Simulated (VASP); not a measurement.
Enthalpies of SiO₂ started in several structure types, each of which keeps its space group, in meV/atom over the quartz form. Level of theory: PBEsol GGA, VASP's PBE PAW potentials (set 64) (plane waves; VASP 6.6.1).

```tsv
P (GPa)	quartz	rutile
0	0	59
5	0	-77
10	0	-183
20	0	-344
30	0	-462
45	0	-589
```

### Question
Which of these forms is stable at each pressure?

### Answer
The quartz form is lowest at zero pressure; rutile takes over from quartz near 2 GPa (by linear interpolation, static lattice, among these forms alone).

Structures that changed their space group on the way, and pressures that one of them lacks, are left out.
